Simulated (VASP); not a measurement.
Consider the following.

```xyz
2
Lattice="0.0000 2.2771 2.2771 2.2771 0.0000 2.2771 2.2771 2.2771 0.0000" Properties=species:S:1:pos:R:3 pbc="T T T"
Zr     0.0000     0.0000     0.0000
N      2.2771     2.2771     2.2771
```

Calculation: PBEsol GGA, VASP's PBE PAW potentials (set 64) (plane waves; VASP). Run with 600 eV cut-off, 12×12×12 Γ-centred mesh, first-order Methfessel-Paxton smearing of 0.10 eV, potentials Zr_sv N.

Stress in GPa, positive for a compressed cell; the cube axes lie along x, y and z, and the ions stay on their sites.

| strain | σxx | σyy | σzz |
|---|---|---|---|
| none | -0.14 | -0.14 | -0.14 |
| εyy = +2.0 %, εzz = +2.0 % | -3.64 | -12.71 | -12.71 |
| εxx = -2.0 %, εyy = -2.0 % | 16.15 | 16.15 | 3.64 |
| εxx = -1.0 %, εyy = -1.0 %, εzz = -1.0 % | 8.50 | 8.50 | 8.50 |

Task: Fit C11 and C12 to these rows, and predict the stress for εxx = +2.0 %, εyy = +2.0 %, εzz = +2.0 %.

Result: Least squares on Δσ_i = −C11 ε_i − C12 (ε_j + ε_k) over all components shown gives C11 = 634 GPa and C12 = 95 GPa, and so σxx, σyy, σzz = -16.62, -16.62, -16.62 GPa. The run gave -14.19, -14.19, -14.19 GPa; the difference holds the non-linear terms and numerical noise.

Left out are shears, moved atoms, failed runs and, from the fit, strains over 2.5 %.

The compound is ZrN in the rock salt structure. The electron count is odd and the run is not spin-polarised, which forces a metal.
